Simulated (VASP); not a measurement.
All values below come from PBEsol GGA, VASP's PBE PAW potentials (set 64) (plane waves; VASP).

VASP ran on this input.

**INCAR**
```
! general
SYSTEM   = MgH2
PREC     = Accurate
ENCUT    = 400
LREAL    = F
LASPH    = T

! electronic loop
EDIFF    = 1E-7   ! SCF stop (eV)
NELM     = 100   ! most electronic steps
ALGO     = Normal   ! blocked Davidson

! smearing
ISMEAR   = 0
SIGMA    = 0.01   ! width (eV)

! functional
GGA      = PS

! ions
ISIF     = 2

! output
LWAVE    = F
LCHARG   = F

! other
LCALCPOL = T
DIPOL    = 0.123 0.137 0.151
```

**POSCAR**
```
MgH2
1.0
  4.8711942050   0.0000000000   0.0000000000
  0.0000000000   4.5961219344   0.0000000000
  0.0000000000   0.0000000000   4.7054373695
Mg H
4 8
Cartesian
  4.7154199237   3.3703723391   3.6888147753
  0.1557742813   1.2257495953   1.3360960905
  2.5913713838   3.3703723391   1.3360960905
  2.2798228212   1.2257495953   3.6888147753
  1.2150037328   2.5477927651   0.1925953660
  3.6561904722   2.0483291693   2.5453140507
  1.2205933697   2.5477927651   2.5453140507
  3.6506008353   2.0483291693   0.1925953660
  1.8953337993   0.4716823060   1.4752597607
  2.9758604057   4.1244396284   3.8279784454
  0.5402633032   0.4716823060   3.8279784454
  4.3309309018   4.1244396284   1.4752597607
```

KPOINTS:
```
Automatic mesh
0
Gamma
5 6 5
0 0 0
```

POTCAR, in this order: Mg H (PBE.64 set). Program: vasp_std.

Output of the run:

### OUTCAR
```
 ion  position               nearest neighbor table
   1  0.968  0.733  0.784-  11 1.84  10 1.90   7 1.97   5 2.00   6 2.04   8 2.08   3 3.17   3 3.17
                             2 3.20   2 3.20   4 3.25   4 3.25   2 3.41   2 3.41   4 3.46   4 3.46
   2  0.032  0.267  0.284-  12 1.84   9 1.90   8 1.97   6 2.00   5 2.04   7 2.08   4 3.17   4 3.17
                             1 3.20   1 3.20   3 3.25   3 3.25   1 3.41   1 3.41   3 3.46   3 3.46
   3  0.532  0.733  0.284-   9 1.84  12 1.90   5 1.97   7 2.00   8 2.04   6 2.08   1 3.17   1 3.17
                             4 3.20   4 3.20   2 3.25   2 3.25   4 3.41   4 3.41   2 3.46   2 3.46
   4  0.468  0.267  0.784-  10 1.84  11 1.90   6 1.97   8 2.00   7 2.04   5 2.08   2 3.17   2 3.17
                             3 3.20   3 3.20   1 3.25   1 3.25   3 3.41   3 3.41   1 3.46   1 3.46
   5  0.249  0.554  0.041-   3 1.97   1 2.00   2 2.04   4 2.08
   6  0.751  0.446  0.541-   4 1.97   2 2.00   1 2.04   3 2.08
   7  0.251  0.554  0.541-   1 1.97   3 2.00   4 2.04   2 2.08
   8  0.749  0.446  0.041-   2 1.97   4 2.00   3 2.04   1 2.08
   9  0.389  0.103  0.314-   3 1.84   2 1.90
  10  0.611  0.897  0.814-   4 1.84   1 1.90
  11  0.111  0.103  0.814-   1 1.84   4 1.90
  12  0.889  0.897  0.314-   2 1.84   3 1.90
  LATTYP: Found a simple orthorhombic cell.
 ALAT       =     4.5961219344
 B/A-ratio  =     1.0237842765
 C/A-ratio  =     1.0598487757
 Subroutine PRICEL returns:
 Original cell was already a primitive cell.
 Subroutine GETGRP returns: Found  4 space group operations
The static configuration has the point symmetry C_1 .
...
```

File OSZICAR:
```
       N       E                     dE             d eps       ncg     rms          rms(c)
DAV:   1     0.181154580901E+01    0.18115E+01   -0.47856E+03  1080   0.683E+02
DAV:   2    -0.352515525163E+02   -0.37063E+02   -0.34287E+02  1495   0.104E+02
DAV:   3    -0.372881163749E+02   -0.20366E+01   -0.20321E+01  1486   0.256E+01
DAV:   4    -0.372976823500E+02   -0.95660E-02   -0.95656E-02  1206   0.200E+00
DAV:   5    -0.372977750313E+02   -0.92681E-04   -0.92681E-04  1507   0.209E-01    0.835E+00
DAV:   6    -0.356950361363E+02    0.16027E+01   -0.90077E-01  1241   0.481E+00    0.432E+00
DAV:   7    -0.350995605305E+02    0.59548E+00   -0.12286E+00  1297   0.582E+00    0.637E-01
DAV:   8    -0.351033409547E+02   -0.37804E-02   -0.17455E-02  1234   0.835E-01    0.109E-01
DAV:   9    -0.351029837439E+02    0.35721E-03   -0.84571E-04  1388   0.162E-01    0.195E-02
DAV:  10    -0.351029872833E+02   -0.35394E-05   -0.19424E-05  1262   0.276E-02    0.741E-03
DAV:  11    -0.351029882724E+02   -0.98912E-06   -0.14456E-06  1367   0.717E-03    0.147E-03
DAV:  12    -0.351029882374E+02    0.35054E-07   -0.68498E-08   841   0.193E-03
   1 F= -.35102988E+02 E0= -.35102988E+02  d E =-.716233E-14
```

File OUTCAR:
```
------------------------ aborting loop because EDIFF is reached ----------------------------------------
  FORCE on cell =-STRESS in cart. coord.  units (eV):
  Direction    XX          YY          ZZ          XY          YZ          ZX
  --------------------------------------------------------------------------------------
  Total        0.6247586      0.1848775     -0.9617161      0.0000000      0.0000000      0.0000000
  in kB        9.5015805      2.8116913    -14.6261651      0.0000000      0.0000000      0.0000000
  external PRESSURE =      -0.7709644 kB  Pullay stress =       0.0000000 kB
  volume of cell :      105.35
      direct lattice vectors                 reciprocal lattice vectors
     4.871194205  0.000000000  0.000000000     0.205288469  0.000000000  0.000000000
     0.000000000  4.596121934  0.000000000     0.000000000  0.217574732  0.000000000
     0.000000000  0.000000000  4.705437370     0.000000000  0.000000000  0.212520096
 POSITION                                       TOTAL-FORCE (eV/Angst)
 -----------------------------------------------------------------------------------
      4.71542      3.37037      3.68881         0.039610     -0.235311     -0.068308
      0.15577      1.22575      1.33610        -0.039610      0.235311     -0.068308
      2.59137      3.37037      1.33610        -0.039610     -0.235311     -0.068308
      2.27982      1.22575      3.68881         0.039610      0.235311     -0.068308
      1.21500      2.54779      0.19260         0.003866     -0.026082      0.003228
      3.65619      2.04833      2.54531        -0.003866      0.026082      0.003228
      1.22059      2.54779      2.54531        -0.003866     -0.026082      0.003228
      3.65060      2.04833      0.19260         0.003866      0.026082      0.003228
      1.89533      0.47168      1.47526         0.061542      0.219487      0.065081
      2.97586      4.12444      3.82798        -0.061542     -0.219487      0.065081
      0.54026      0.47168      3.82798        -0.061542      0.219487      0.065081
      4.33093      4.12444      1.47526         0.061542     -0.219487      0.065081
 -----------------------------------------------------------------------------------
    total drift:                               -0.000000      0.000000     -0.000025
  FREE ENERGIE OF THE ION-ELECTRON SYSTEM (eV)
  ---------------------------------------------------
  free  energy   TOTEN  =       -35.1029882374 eV

  energy  without entropy=      -35.1029882374  energy(sigma->0) =      -35.10298824

            Ionic dipole moment: p[ion]=(     5.02707    -0.88246    -3.41902 ) |e| Angst

 Total electronic dipole moment: p[elc]=(    -0.00000    -0.00000    -3.98372 ) |e| Angst
```
(Selected blocks of OUTCAR.)

The structure comes from a computed database's MgH2 entry (Pca2_1); how it stands against other phases isn't given here. It was relaxed first, and its atoms were then moved 0.7 of the way towards a centrosymmetric arrangement. This run is thus one point on a polarization path, not a minimum, which is why sizeable forces remain.
